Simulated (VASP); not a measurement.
# Si: single point with PBE0

Crystal: Si.

```
Si
1.0
     2.54167    0.00000    0.00000
     0.00000    2.54167    0.00000
     0.00000    0.00000    2.54167
Si
1
Direct
  0.50000 0.50000 0.50000
```

The cell was built by a generator and needn't be a form met in nature.

```json
{"Program": "VASP 6.6.1", "Task": "single point", "Functional": "PBE0", "Potentials or basis": "VASP PAW PBE potentials, release 64 (Si)", "Cutoff": "520 eV", "k mesh": "5 × 5 × 5", "Occupations": "fermi-dirac, width 0.05 eV", "Spin": "no spin polarisation"}
```

- Pressure: -0.4 GPa
- Band gap on the k mesh: none (metal or under the smearing width)

Levels at points of the mesh, in eV from the Fermi level:
```
           k point  band 1  band 2  band 3  band 4
(0.00, 0.00, 0.00)  -14.61    9.37    9.37    9.57
```

It took 16 s on 1 thread of Intel(R) Xeon(R) 6975P-C (Granite Rapids), on a shared host, peak memory 0.12 GiB.

Caveat: the k mesh is coarse (spacing up to 0.49 Å⁻¹), so the values aren't converged, least of all with exact exchange; the PAW data sets were made with another functional, which shifts forces and pressure a little.
